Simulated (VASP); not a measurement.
# KNaF2 (R-3m) in VASP: a series of runs

The runs below take KNaF2 through single point, relaxation of cell and atoms, with LDA.

All numbers are computed with VASP 6.6.1; they aren't measurements. Logs are shortened: lines on timing, memory, paths and dates and some standing lists are left out, and cuts for length are marked.

## Step 1: The cell of the first run

It takes space group R-3m (No. 166, trigonal). Conventional cell: a = 3.395 Å, b = 3.395 Å, c = 16.993 Å, α = 90.00°, β = 90.00°, γ = 120.00°. Na (site symmetry -3m) has 6 F at 2.31 Å within 3.1 Å. Within 3.3 Å of K (site symmetry -3m) lie 6 F at 2.53 Å. F (site symmetry 3m) has 3 Na at 2.31 Å and 3 K at 2.53 Å within 3.1 Å.

## Step 2: Single point, LDA

INCAR reads:

```
SYSTEM = KNaF2
PREC     = Accurate       ! precision mode
ENCUT    = 520            ! plane-wave cutoff, eV
EDIFF    = 1E-6           ! SCF threshold, eV
ISMEAR   = 0              ! smearing method
SIGMA    = 0.1            ! smearing width, eV
LREAL    = .FALSE.        ! projectors in reciprocal space
LASPH    = .TRUE.         ! aspherical terms in the spheres
NELM     = 100            ! most SCF steps
ALGO     = Normal         ! electronic algorithm
ISIF     = 2              ! what is computed and relaxed
LWAVE    = .FALSE.        ! write WAVECAR
LCHARG   = .FALSE.        ! write CHGCAR
NBANDS   = 23             ! bands
```

KPOINTS reads:

```
Automatic mesh
0
G
  6 6 6
  0 0 0
```

POSCAR reads:

```
KNaF2
1.0
    1.6973911384      0.9799892307      5.6643460420
   -1.6973911384      0.9799892307      5.6643460420
    0.0000000000     -1.9599784613      5.6643460420
Na K F
1 1 2
Direct
    0.0000000000      0.0000000000      0.0000000000
    0.5000000000      0.5000000000      0.5000000000
    0.2608381349      0.2608381349      0.2608381349
    0.7391618651      0.7391618651      0.7391618651
```

Potentials or basis: VASP PAW LDA potentials, release 64 (Na_pv, K_sv, F).

Run with:

```sh
$ cat potpaw_LDA.64/Na_pv/POTCAR potpaw_LDA.64/K_sv/POTCAR potpaw_LDA.64/F/POTCAR > POTCAR
$ mpirun -np 1 vasp_std > vasp.out
```

OUTCAR:

```text
SYSTEM = KNaF2
   PREC = Accurate
   ENCUT = 520
   EDIFF = 1E-6
   ISMEAR = 0
   LREAL = .FALSE.
   LASPH = .TRUE.
   NELM = 100
   ISIF = 2

 ion  position               nearest neighbor table
   1  0.000  0.000  0.000-   4 2.31   3 2.31   4 2.31   4 2.31   3 2.31   3 2.31
   2  0.500  0.500  0.500-   3 2.53   4 2.53   3 2.53   3 2.53   4 2.53   4 2.53
   3  0.261  0.261  0.261-   1 2.31   1 2.31   1 2.31   2 2.53   2 2.53   2 2.53
   4  0.739  0.739  0.739-   1 2.31   1 2.31   1 2.31   2 2.53   2 2.53   2 2.53

  LATTYP: Found a trigonal (rhomboedric) cell.
 ALAT       =     5.9938578272
 COS(alpha) =     0.8396086356

  Lattice vectors:

 A1 = (   1.6973911384,   0.9799892307,   5.6643460420)
 A2 = (  -1.6973911384,   0.9799892307,   5.6643460420)
 A3 = (   0.0000000000,  -1.9599784613,   5.6643460420)

Analysis of symmetry for initial positions (statically):
=====================================================================
 Subroutine PRICEL returns:
 Original cell was already a primitive cell.

 Routine SETGRP: Setting up the symmetry group for a
 trigonal (rhombohedral) supercell.

 Subroutine GETGRP returns: Found 12 space group operations
 (whereof 12 operations were pure point group operations)
 out of a pool of 12 trial point group operations.

The static configuration has the point symmetry D_3d.

Analysis of symmetry for dynamics (positions and initial velocities):
=====================================================================
 Subroutine PRICEL returns:
 Original cell was already a primitive cell.

 Routine SETGRP: Setting up the symmetry group for a
 trigonal (rhombohedral) supercell.

 Subroutine GETGRP returns: Found 12 space group operations
 (whereof 12 operations were pure point group operations)
 out of a pool of 12 trial point group operations.

The dynamic configuration has the point symmetry D_3d.

 Subroutine INISYM returns: Found 12 space group operations
 (whereof 12 operations are pure point group operations),
 and found     1 'primitive' translations

----------------------------------------------------------------------------------------

                                     Primitive cell

  volume of cell :      56.5333

  direct lattice vectors                    reciprocal lattice vectors
     1.697391138  0.979989231  5.664346042     0.294569701  0.170069896  0.058847629
    -1.697391138  0.979989231  5.664346042    -0.294569701  0.170069896  0.058847629
     0.000000000 -1.959978461  5.664346042     0.000000000 -0.340139792  0.058847629

  length of vectors
     5.993857827  5.993857827  5.993857827     0.345192876  0.345192876  0.345192876

  position of ions in fractional coordinates (direct lattice)
     0.000000000  0.000000000  0.000000000
     0.500000000  0.500000000  0.500000000
     0.260838135  0.260838135  0.260838135
     0.739161865  0.739161865  0.739161865

  ion indices of the primitive-cell ions
   primitive index   ion index
                 1           1
                 2           2
                 3           3
                 4           4

----------------------------------------------------------------------------------------

 KPOINTS: Automatic mesh

Automatic generation of k-mesh.
 Grid dimensions read from file:
 generate k-points for:    6    6    6

 Generating k-lattice:

  Cartesian coordinates                     Fractional coordinates (reciprocal lattice)
     0.049094950  0.028344983  0.009807938     0.166666667 -0.000000000  0.000000000
    -0.049094950  0.028344983  0.009807938    -0.000000000  0.166666667  0.000000000
     0.000000000 -0.056689965  0.009807938     0.000000000  0.000000000  0.166666667

  Length of vectors
     0.057532146  0.057532146  0.057532146

  Shift w.r.t. Gamma in fractional coordinates (k-lattice)
     0.000000000  0.000000000  0.000000000

 Subroutine IBZKPT returns following result:
 ===========================================

 Found     32 irreducible k-points:

 Following reciprocal coordinates:
            Coordinates               Weight
  0.000000  0.000000  0.000000      1.000000
  0.166667  0.000000 -0.000000      6.000000
  0.333333 -0.000000 -0.000000      6.000000
  0.500000 -0.000000  0.000000      3.000000
  0.166667  0.166667 -0.000000      6.000000
  0.333333  0.166667 -0.000000     12.000000
[... 16 lines left out ...]
  0.500000  0.500000  0.166667      6.000000
 -0.333333  0.500000  0.166667     12.000000
 [... further k-points ...]
   k-points           NKPTS =     32   k-points in BZ     NKDIM =     32   number of bands    NBANDS=     23
   number of dos      NEDOS =    301   number of ions     NIONS =      4
   total plane-waves  NPLWV = 110592
   dimension x,y,z NGX =    48 NGY =   48 NGZ =   48
   dimension x,y,z NGXF=    96 NGYF=   96 NGZF=   96
   ions per type =               1   1   2
   NGX,Y,Z   is equivalent  to a cutoff of  13.31, 13.31, 13.31 a.u.
   NGXF,Y,Z  is equivalent  to a cutoff of  26.63, 26.63, 26.63 a.u.
 SYSTEM =  KNaF2
   PREC   = accura    normal or accurate (medium, high low for compatibility)
   ISTART =      0    job   : 0-new  1-cont  2-samecut
   ICHARG =      2    charge: 1-file 2-atom 10-const
   ISPIN  =      1    spin polarized calculation?
   LNONCOLLINEAR =      F non collinear calculations
   LSORBIT =      F    spin-orbit coupling
   LASPH  =      T    aspherical Exc in radial PAW
   ENCUT  =  520.0 eV  38.22 Ry    6.18 a.u.  11.14 11.14 11.14*2*pi/ulx,y,z
   NELM   =    100;   NELMIN=  2; NELMDL= -5     # of ELM steps
   EDIFF  = 0.1E-05   stopping-criterion for ELM
   LREAL  =      F    real-space projection
   EDIFFG = 0.1E-04   stopping-criterion for IOM
   NSW    =      0    number of steps for IOM
   IBRION =     -1    ionic relax: 0-MD 1-quasi-New 2-CG
   NFREE  =      0    steps in history (QN), initial steepest desc. (CG)
   ISIF   =      2    stress and relaxation
   ISYM   =      2    0-nonsym 1-usesym 2-fastsym
   POTIM  = 0.5000    time-step for ionic-motion
   TEBEG  =    0.0;   TEEND  =   0.0 temperature during run
   PSTRESS=    0.0 pullay stress
   NELECT =      30.0000    total number of electrons
   NUPDOWN=      -1.0000    fix difference up-down
   EMIN   =  10.00;   EMAX   =-10.00  energy-range for DOS
   EFERMI =   0.00;   METHOD = LEGACY
   ISMEAR =     0;   SIGMA  =   0.10  broadening in eV -4-tet -1-fermi 0-gaus
   EFERMI_NEDOS =   21; number of points for ismear=-14 and -15
   IALGO  =     38    algorithm
   IMIX   =      4    mixing-type and parameters
     AMIX     =   0.40;   BMIX     =  1.00
     AMIX_MAG =   1.60;   BMIX_MAG =  1.00
  volume/ion in A,a.u.               =      14.13        95.38
  Fermi-wavevector in a.u.,A,eV,Ry     =   1.325401  2.504644 23.901174  1.756687
  Thomas-Fermi vector in A             =   2.454864
   LORBIT       =      0    0 simple, 1 ext, 2 COOP (PROOUT), +10 PAW based schemes
   GGA     = CA    functional components
   LHFCALC =     F    Hartree Fock is set to
   AEXX    =    0.0000 exact exchange contribution
   IVDW    =     0    specifies the selected vdW correction
   LEPSILON=     F    determine dielectric tensor
   LRPA    =     F    only Hartree local field effects (RPA)
 non-spin polarized calculation
 Gauss-broadening in eV      SIGMA  =   0.10
  energy-cutoff  :      520.00
  volume of cell :       56.53
 maximum number of plane-waves:      1546
 NGX is ok and might be reduce to    48
   NGX = 23   NGY = 23   NGZ = 23

 number of electron      30.0000001 magnetization

 Free energy of the ion-electron system (eV)
  ---------------------------------------------------
  ext. energy  EPLUGINS =         0.00000000
  ---------------------------------------------------
  free energy    TOTEN  =       -18.26617728 eV

  energy without entropy =      -18.26617728  energy(sigma->0) =      -18.26617728

 E-fermi :  -1.9163     XC(G=0):  -9.9976

 val. band max:       -2.4445919041   @ k =   0.0000   0.0000   0.0000
 cond. band min:       3.8397078782   @ k =   0.0000   0.0000   0.0000
 fundamental gap:      6.2842997823
 Fermi energy:        -1.9162564235

 k-point     1 :       0.0000    0.0000    0.0000
  band No.  band energies     occupation
      1     -27.9954      2.00000
      2     -21.7034      2.00000
      3     -21.1519      2.00000
      4     -21.1519      2.00000
      5     -21.0518      2.00000
      6     -20.5667      2.00000
[... 15 lines left out ...]
     22      11.2422      0.00000
     23      12.3526      0.00000

 k-point     2 :       0.1667    0.0000   -0.0000
  band No.  band energies     occupation
      1     -27.9465      2.00000
      2     -21.6342      2.00000
      3     -21.3979      2.00000
      4     -21.1574      2.00000
      5     -20.8176      2.00000
      6     -20.6145      2.00000
[... 15 lines left out ...]
     22      11.3038      0.00000
     23      12.5400      0.00000

 k-point     3 :       0.3333   -0.0000   -0.0000
  band No.  band energies     occupation
      1     -27.8460      2.00000
      2     -21.6483      2.00000
      3     -21.4065      2.00000
      4     -21.1685      2.00000
      5     -20.8365      2.00000
      6     -20.5567      2.00000
[... 15 lines left out ...]
     22      11.6965      0.00000
     23      12.9410      0.00000
[... 495 lines left out ...]
 k-point    23 :       0.5000    0.5000    0.1667
  band No.  band energies     occupation
      1     -27.8456      2.00000
      2     -21.6657      2.00000
      3     -21.3987      2.00000
      4     -21.1686      2.00000
      5     -20.8101      2.00000
      6     -20.5747      2.00000
[... 15 lines left out ...]
     22      11.6963      0.00000
     23      13.3832      0.00000

 k-point    24 :      -0.3333    0.5000    0.1667
  band No.  band energies     occupation
      1     -27.7943      2.00000
      2     -21.6662      2.00000
      3     -21.3820      2.00000
      4     -21.2260      2.00000
      5     -20.7807      2.00000
      6     -20.5606      2.00000
[... 15 lines left out ...]
     22      12.6547      0.00000
     23      13.2529      0.00000

 [... further k-points ...]

------------------------ aborting loop because EDIFF is reached ----------------------------------------

  FORCE on cell =-STRESS in cart. coord.  units (eV):
  Direction    XX          YY          ZZ          XY          YZ          ZX
  --------------------------------------------------------------------------------------
  -------------------------------------------------------------------------------------
  Total        0.0638386      0.0638386      0.0651733      0.0000000      0.0000000      0.0000000
  in kB        1.8092141      1.8092141      1.8470375      0.0000000      0.0000000      0.0000000
  external PRESSURE =       1.8218219 kB  Pullay stress =       0.0000000 kB

 VOLUME and BASIS-vectors are now :
 -----------------------------------------------------------------------------
  energy-cutoff  :      520.00
  volume of cell :       56.53
      direct lattice vectors                 reciprocal lattice vectors
     1.697391138  0.979989231  5.664346042     0.294569701  0.170069896  0.058847629
    -1.697391138  0.979989231  5.664346042    -0.294569701  0.170069896  0.058847629
     0.000000000 -1.959978461  5.664346042     0.000000000 -0.340139792  0.058847629

 POSITION                                       TOTAL-FORCE (eV/Angst)
 -----------------------------------------------------------------------------------
      0.00000      0.00000      0.00000         0.000000      0.000000      0.000000
      0.00000      0.00000      8.49652        -0.000000      0.000000      0.000000
      0.00000      0.00000      4.43243         0.000000      0.000000      0.031006
      0.00000      0.00000     12.56061         0.000000     -0.000000     -0.031006
 -----------------------------------------------------------------------------------
    total drift:                                0.000000      0.000000      0.000000

  FREE ENERGIE OF THE ION-ELECTRON SYSTEM (eV)
  ---------------------------------------------------
  free  energy   TOTEN  =       -18.2661772812 eV

  energy  without entropy=      -18.2661772812  energy(sigma->0) =      -18.26617728
```

It took 86 s on 1 thread of Intel Xeon Platinum 8488C (Sapphire Rapids), shared host; peak memory 0.27 GiB.

Results:

* Free energy: -18.2662 eV
* Pressure: 0.2 GPa
* Largest force: 0.031 eV/Å
* Band gap on the k mesh: 6.28 eV, direct

Forces on the atoms (eV/Å):
```
Na   0.000  0.000  0.000
K    0.000  0.000  0.000
F    0.000  0.000  0.031
F    0.000  0.000 -0.031
```

Levels at points of the mesh, in eV from the valence-band top:
| k point | band 12 | band 13 | band 14 | band 15 | band 16 | band 17 | band 18 | band 19 |
| --- | --- | --- | --- | --- | --- | --- | --- | --- |
| (0.00, 0.00, 0.00) | -0.45 | -0.07 | -0.07 | 0.00 | 6.28 | 9.28 | 10.76 | 11.54 |
| (0.50, 0.00, 0.00) | -0.67 | -0.58 | -0.18 | -0.13 | 8.45 | 10.44 | 11.28 | 12.11 |
| (0.50, 0.50, 0.00) | -0.51 | -0.43 | -0.33 | -0.23 | 8.31 | 11.09 | 11.18 | 11.75 |
| (0.50, 0.50, 0.50) | -0.26 | -0.26 | -0.26 | -0.26 | 7.75 | 8.22 | 9.79 | 11.61 |

A k mesh can miss the band edges. A hybrid or GW would open this gap; LDA tends to underestimate it.

## Step 3: Relaxation of cell and atoms, LDA

This run uses another cell than the first one, of 15.78 Å³/atom, 1.117 times its volume.

INCAR reads:

```
SYSTEM = KNaF2
ALGO     = Normal         ! electronic algorithm
EDIFF    = 1E-6           ! SCF threshold, eV
EDIFFG   = -0.05          ! ionic threshold
ENCUT    = 600            ! plane-wave cutoff, eV
GGA      = CA             ! functional
IBRION   = 2              ! ionic algorithm
ISIF     = 3              ! what is computed and relaxed
ISMEAR   = 0              ! smearing method
LASPH    = .TRUE.         ! aspherical terms in the spheres
LCHARG   = .FALSE.        ! write CHGCAR
LREAL    = .FALSE.        ! projectors in reciprocal space
LWAVE    = .FALSE.        ! write WAVECAR
NELM     = 60             ! most SCF steps
NSW      = 100            ! ionic steps
PREC     = Accurate       ! precision mode
SIGMA    = 0.1            ! smearing width, eV
```

KPOINTS reads:

```
k-points
0
G
  6 6 6
  0 0 0
```

POSCAR reads:

```
KNaF2
1.0
    1.7736104500      1.0239944700      5.7925874800
   -1.7736104500      1.0239944700      5.7925874800
    0.0000000000     -2.0479889400      5.7925874800
Na K F
1 1 2
Direct
    0.0000000000      0.0000000000      0.0000000000
    0.5000000000      0.5000000000      0.5000000000
    0.2500000000      0.2500000000      0.2500000000
    0.7500000000      0.7500000000      0.7500000000
```

Potentials or basis: VASP PAW LDA potentials, release 64 (Na_pv, K_sv, F).

Run with:

```sh
$ cat potpaw_LDA.64/Na_pv/POTCAR potpaw_LDA.64/K_sv/POTCAR potpaw_LDA.64/F/POTCAR > POTCAR
$ mpirun -np 1 vasp_std > vasp.out
```

Wall time 6.3 min (1 thread of Intel Xeon Platinum 8488C (Sapphire Rapids), shared host); peak memory 0.31 GiB.

It converged, with:

```
Free energy                            : -18.2828 eV
Relaxed volume                         : 14.10 Å³/atom
Relaxed cell                           : a = 5.941 Å, b = 5.941 Å, c = 5.941 Å, α = 33.35°, β = 33.35°, γ = 33.35°
Space group after relaxing (to 0.05 Å) : R-3m (No. 166)
Energy gained by relaxing              : 59.3 meV/atom
Ionic steps                            : 5
Pressure after relaxing                : 0.1 GPa
Band gap on the k mesh                 : 6.28 eV, direct
```

Stress tensor (GPa, compression positive):
```
-0.05  0.00  0.00
 0.00 -0.05  0.00
 0.00  0.00  0.53
```

Step by step:
| step | energy change (eV) | largest force (eV/Å) | pressure (GPa) | volume (Å³) |
| --- | --- | --- | --- | --- |
| 1 | 0.0000 | 0.8426 | -2.48 | 63.12 |
| 2 | -0.0926 | 0.7353 | -1.67 | 60.92 |
| 3 | -0.2145 | 0.2677 | 2.35 | 54.62 |
| 4 | -0.2153 | 0.3121 | 1.95 | 55.07 |
| 5 | -0.2374 | 0.0006 | 0.14 | 56.42 |

Final structure:
```
Na K F
1.0
     1.70457    0.98414    5.60513
    -1.70457    0.98414    5.60513
     0.00000   -1.96827    5.60513
Na K F
1 1 2
Cartesian
  0.0000 0.0000 16.8154
  0.0000 0.0000 8.4077
  0.0000 0.0000 4.3929
  0.0000 0.0000 12.4225
```

Levels at points of the mesh, in eV from the valence-band top:
```csv
k point,band 13,band 14,band 15,band 16,band 17,band 18
"(0.00, 0.00, 0.00)",-0.09,-0.09,0.00,6.28,9.33,10.78
"(0.50, 0.00, 0.00)",-0.61,-0.20,-0.13,8.46,10.43,11.22
"(0.50, 0.50, 0.00)",-0.45,-0.37,-0.23,8.31,11.07,11.16
"(0.50, 0.50, 0.50)",-0.30,-0.29,-0.29,7.76,8.26,9.81
```

Caveat: the relaxation stopped at a loose force limit of 0.05 eV/Å, so its end isn't a converged minimum. A k mesh can miss the band edges.
